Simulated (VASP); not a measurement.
Here is the system:

```
CELL_PARAMETERS angstrom
      0.00000     2.16453     2.16453
      2.16453     0.00000     2.16453
      2.16453     2.16453     0.00000
ATOMIC_POSITIONS crystal
  Be 0.25000 0.25000 0.25000
  Be 0.75000 0.75000 0.75000
  C  0.00000 0.00000 0.00000
```

Method: PBE GGA, VASP's PBE PAW potentials (set 64) (plane waves; VASP 6.6.1). Settings: 600 eV cut-off, 8×8×8 Γ-centred mesh, Gaussian smearing of 0.050 eV, potentials Be C.

Stress in GPa, positive for a compressed cell; the cube axes lie along x, y and z, and the ions stay on their sites.

| strain | σxx | σyy | σzz |
|---|---|---|---|
| none | 0.17 | 0.17 | 0.17 |
| εxx = +2.0 %, εyy = +2.0 % | -10.72 | -10.72 | -0.39 |
| εyy = -1.0 %, εzz = -1.0 % | 0.57 | 6.30 | 6.30 |

Problem. Fit C11 and C12 to these rows, and predict the stress for εxx = -3.0 %, εzz = -3.0 %.

Solution. Least squares on Δσ_i = −C11 ε_i − C12 (ε_j + ε_k) over all components shown gives C11 = 543 GPa and C12 = 15 GPa, and so σxx, σyy, σzz = 16.92, 1.08, 16.92 GPa. The run gave 20.09, 1.62, 20.09 GPa; the difference holds the non-linear terms and numerical noise.

Left out are shears, moved atoms, failed runs and, from the fit, strains over 2.5 %.

The compound is Be2C in the antifluorite structure.
